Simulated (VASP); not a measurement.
```
CELL_PARAMETERS angstrom
      2.42453     0.00000     0.00000
     -1.21226     2.09970     0.00000
      0.00000     0.00000     3.90839
ATOMIC_POSITIONS crystal
  Co 0.33333 0.66667 0.25000
  Co 0.66667 0.33333 0.75000
```

The numbers are results of LDA (Ceperley-Alder, Perdew-Zunger), VASP's LDA PAW potentials (set 64) (plane waves; VASP), not measurements. Settings: 400 eV cut-off, 19×19×11 Γ-centred mesh, tetrahedra with Blöchl corrections, potentials Co.

The run has a spin-polarised start.

Task: What does the run give for the cell moment, energy per atom (σ→0), band gap (on the k-mesh) with the smallest direct gap where there is one?

Result: 
```yaml
band gap (on the k-mesh): none (metal, semimetal or under 0.01 eV)
cell_moment: 2.95 μB
energy per atom (σ→0): -8.128 eV/atom
```

Task: Give the moment on each site (PAW-sphere projection).

Result: 
```csv
site,moment (μB)
Co1,1.47
Co2,1.47
```

The absolute energy has meaning only against runs of the same code, potentials and settings.

The structure comes from a computed database's Co entry (P6_3/mmc); how it stands against other phases isn't given here. It was relaxed first, which changed the volume by -7 %.
